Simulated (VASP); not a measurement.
Computed with r2SCAN meta-GGA, VASP's PBE PAW potentials (set 64) (plane waves; VASP).

VASP ran on this input.

### POSCAR
```
RuAl(110) slab
1
    2.9832284380     0.0000000000     0.0000000000
    0.0000000000     4.2189225641     0.0000000000
    0.0000000000     0.0000000000    25.5133338669
Al Ru
5 5
Direct
  0.5000000000   1.0000000000   0.3366242751
  0.5000000000   0.5000000000   0.4170648687
  0.5000000000   1.0000000000   0.5000000000
  0.5000000000   0.5000000000   0.5829351313
  0.5000000000   1.0000000000   0.6633757249
  0.0000000000   0.5000000000   0.3348102128
  0.0000000000   0.0000000000   0.4182189489
  0.0000000000   0.5000000000   0.5000000000
  0.0000000000   0.0000000000   0.5817810511
  0.0000000000   0.5000000000   0.6651897872
```

**INCAR**
```
SYSTEM = RuAl(110) slab
PREC = Normal; ENCUT = 400; LREAL = .FALSE.
LASPH = .TRUE.
EDIFF = 1E-6; NELM = 100; NELMIN = 4
ALGO = Normal; LMAXMIX = 4; LMIXTAU = .TRUE.
ISMEAR = 1; SIGMA = 0.1
METAGGA = R2SCAN
LWAVE = .FALSE.; LCHARG = .FALSE.; LORBIT = 11
LVHAR = .TRUE.
DIPOL = 0.5 0.5 0.5
LDIPOL = .TRUE.; IDIPOL = 3
```

### KPOINTS
```
Automatic mesh
0
Gamma
9 7 1
0 0 0
```

POTCAR, in this order: Al Ru_pv (PBE.64 set). Program: vasp_std. Read from the step before: WAVECAR.

Output of the run:

File OUTCAR:
```
 ion  position               nearest neighbor table
   1  0.500  0.000  0.337-   7 2.56   7 2.56   6 2.58   6 2.58   6 2.58   6 2.58   2 2.94   2 2.94
  LATTYP: Found a simple orthorhombic cell.
 ALAT       =     2.9832284380
 B/A-ratio  =     1.4142137124
 C/A-ratio  =     8.5522561873
 Subroutine PRICEL returns:
 Original cell was already a primitive cell.
 Subroutine GETGRP returns: Found  8 space group operations
The static configuration has the point symmetry D_2h.
The dynamic configuration has the point symmetry D_2h.
 Subroutine INISYM returns: Found  8 space group operations
 Subroutine IBZKPT returns following result:
 Found     20 irreducible k-points:

 Following reciprocal coordinates:
            Coordinates               Weight
  0.000000  0.000000  0.000000      1.000000
  0.111111  0.000000  0.000000      2.000000
  0.222222  0.000000  0.000000      2.000000
  0.333333  0.000000  0.000000      2.000000
  0.444444  0.000000  0.000000      2.000000
  0.000000  0.142857  0.000000      2.000000
  0.111111  0.142857  0.000000      4.000000
  0.222222  0.142857  0.000000      4.000000
  0.333333  0.142857  0.000000      4.000000
  0.444444  0.142857  0.000000      4.000000
  0.000000  0.285714  0.000000      2.000000
  0.111111  0.285714  0.000000      4.000000
  0.222222  0.285714  0.000000      4.000000
  0.333333  0.285714  0.000000      4.000000
  0.444444  0.285714  0.000000      4.000000
  0.000000  0.428571  0.000000      2.000000
  0.111111  0.428571  0.000000      4.000000
  0.222222  0.428571  0.000000      4.000000
  0.333333  0.428571  0.000000      4.000000
  0.444444  0.428571  0.000000      4.000000
   k-points           NKPTS =     20   k-points in BZ     NKDIM =     20   number of bands    NBANDS=     51
   number of dos      NEDOS =    301   number of ions     NIONS =     10
   total plane-waves  NPLWV =  48384
...
```

### OSZICAR
```
       N       E                     dE             d eps       ncg     rms          rms(c)
DAV:   1    -0.164182329174E+03   -0.16418E+03   -0.17116E-05  2073   0.324E-02    0.265E-03
DAV:   2    -0.164182336991E+03   -0.78163E-05   -0.88583E-06  1708   0.219E-02    0.113E-02
DAV:   3    -0.164182328269E+03    0.87217E-05   -0.62866E-06  1568   0.189E-02    0.865E-04
DAV:   4    -0.164182330639E+03   -0.23696E-05   -0.53996E-07  1268   0.580E-03    0.555E-04
DAV:   5    -0.164182332253E+03   -0.16142E-05   -0.26603E-07  1236   0.432E-03    0.255E-04
DAV:   6    -0.164182333165E+03   -0.91224E-06   -0.33173E-07  1241   0.499E-03
   1 F= -.16418233E+03 E0= -.16418098E+03  d E =-.404597E-02
```

### OUTCAR
```
------------------------ aborting loop because EDIFF is reached ----------------------------------------
  FORCE on cell =-STRESS in cart. coord.  units (eV):
  Direction    XX          YY          ZZ          XY          YZ          ZX
  --------------------------------------------------------------------------------------
  Total       -4.2316634     -5.9985714     -1.0706538      0.0000000      0.0000000      0.0000000
  in kB      -21.1138009    -29.9297536     -5.3420061      0.0000000      0.0000000      0.0000000
  external PRESSURE =     -18.7951869 kB  Pullay stress =       0.0000000 kB
  volume of cell :      321.11
      direct lattice vectors                 reciprocal lattice vectors
     2.983228438  0.000000000  0.000000000     0.335207317  0.000000000  0.000000000
     0.000000000  4.218922564  0.000000000     0.000000000  0.237027342  0.000000000
     0.000000000  0.000000000 25.513333867     0.000000000  0.000000000  0.039195191
 POSITION                                       TOTAL-FORCE (eV/Angst)
 -----------------------------------------------------------------------------------
      1.49161      0.00000      8.58841        -0.000000      0.000000      0.005344
      1.49161      2.10946     10.64072        -0.000000      0.000000      0.031366
      1.49161      0.00000     12.75667        -0.000000     -0.000000      0.000000
      1.49161      2.10946     14.87262        -0.000000      0.000000     -0.031366
      1.49161      0.00000     16.92493        -0.000000      0.000000     -0.005344
      0.00000      2.10946      8.54212        -0.000000     -0.000000      0.052707
      0.00000      0.00000     10.67016        -0.000000     -0.000000     -0.002944
      0.00000      2.10946     12.75667        -0.000000     -0.000000      0.000000
      0.00000      0.00000     14.84317         0.000000     -0.000000      0.002944
      0.00000      2.10946     16.97121         0.000000     -0.000000     -0.052707
 -----------------------------------------------------------------------------------
    total drift:                                0.000000      0.000000      0.000000
  FREE ENERGIE OF THE ION-ELECTRON SYSTEM (eV)
  ---------------------------------------------------
  free  energy   TOTEN  =      -164.1823331652 eV

  energy  without entropy=     -164.1782871994  energy(sigma->0) =     -164.18098451

 total charge

# of ion       s       p       d       tot
------------------------------------------
    1        0.426   0.391   0.000   0.817
    2        0.388   0.434   0.000   0.822
    3        0.390   0.436   0.000   0.826
    4        0.388   0.434   0.000   0.822
    5        0.426   0.391   0.000   0.817
    6        0.314   6.179   6.173  12.666
    7        0.340   6.257   6.222  12.819
    8        0.342   6.267   6.184  12.793
    9        0.340   6.257   6.222  12.819
   10        0.314   6.179   6.173  12.666
--------------------------------------------------
tot          3.667  33.225  30.974  67.866
```
(Selected blocks of OUTCAR.)

This is a static run: the electronic loop converged and the atoms were not moved. Forces of up to 0.053 eV/Å remain, so the slab is not fully relaxed at these settings.

The cell is a thin slab with vacuum, built from RuAl (CsCl type): (110) face.
